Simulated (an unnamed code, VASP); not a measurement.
## Two plane-wave programs on Nb4Ga

Contents of INCAR:

```
  PREC = Accurate
  ENCUT = 600
  EDIFF = 1E-7
  ISMEAR = 0
  SIGMA = 0.1
  LREAL = F
  LASPH = T
  NELM = 100
  ALGO = Normal
  ISIF = 3
  LWAVE = F
  LCHARG = F
  GGA = PE
  IBRION = 2
  NSW = 90
  EDIFFG = -0.04
```

KPOINTS

```
regular mesh
0
Gamma
  4 4 4
```

POSCAR

```
Nb4Ga
1.0
   -2.7304581400      2.7304581400      2.7304581400
    2.7304581400     -2.7304581400      2.7304581400
    2.7304581400      2.7304581400     -2.7304581400
Nb Ga
4 1
Direct
    0.0000000000      0.0000000000      0.5000000000
    0.0000000000      0.5000000000      0.0000000000
    0.5000000000      0.0000000000      0.0000000000
    0.5000000000      0.5000000000      0.5000000000
    0.0000000000      0.0000000000      0.0000000000
```

Input for the unnamed code:

```yaml
crystal:
  lattice:
    - [-2.73045814, 2.73045814, 2.73045814]
    - [2.73045814, -2.73045814, 2.73045814]
    - [2.73045814, 2.73045814, -2.73045814]
  atoms:
    - { symbol: Nb, position: [0.0, 0.0, 0.5] }
    - { symbol: Nb, position: [0.0, 0.5, 0.0] }
    - { symbol: Nb, position: [0.5, 0.0, 0.0] }
    - { symbol: Nb, position: [0.5, 0.5, 0.5] }
    - { symbol: Ga, position: [0.0, 0.0, 0.0] }
basis:
  ecutwfc: 420
kpoints:
  mp_grid: { grid: [4, 4, 4] }
hamiltonian:
  xc: pbe
scf:
  occupations: { method: gaussian, width: 0.1 }
  lower_state_search: "off"
output:
  forces: true
  stress: true
  eigenvalues: true
relax:
  adjacent_minimum: "off"
  f_tol: 0.04
  max_steps: 70
  cell: { stress_tol: 0.4 }
```

Change from the starting cell: species swapped into the MnGa4 type (Im-3m, No. 229).

Alike in both runs: task relaxation of cell and atoms; functional PBE; k mesh 4 × 4 × 4; occupations gaussian, width 0.1 eV; no spin polarisation.

|  | VASP | unnamed code |
| --- | --- | --- |
| version | VASP 6.6.1 | unnamed code |
| potentials or method | VASP PAW PBE potentials, release 64 (Nb_sv, Ga_d) | scalar-relativistic, plane waves, PAW |
| plane-wave cutoff (eV) | 600 | 420 |
| valence electrons in the cell | 65 | 65 |

|  | VASP | unnamed code | unnamed code less VASP |
| --- | --- | --- | --- |
| gap on the k mesh at the Fermi level, each at its own relaxed structure (eV) | none | none | - |
| relaxed volume (Å³/atom) | 20.80 | 20.79 | -0.008 |
| relaxed cell length with the largest relative difference (Å) | 5.131 | 5.130 | -0.0007 |
| energy change over the relaxation (meV/atom) | -581 | -581 | -0.3 |

A gap of «none» marks a metal or a gap that the smearing closes.

Caveats: the k mesh is coarse (spacing up to 0.41 Å⁻¹), so the values aren't converged; the volume moved by over 15 % (VASP).

How long it took:

- unnamed code: 13 s of wall time on 1 thread of an Arm Neoverse V1, started by `dft run input.yaml --threads 1 --pin off --max-ram 2048MiB --backend cpu --events-out ev --progress --plain --runs-dir out`.

Each run was timed once on a shared host, so it is rough. The unnamed code's time covers its whole relaxation, of 6 steps. The unnamed code was a development build.
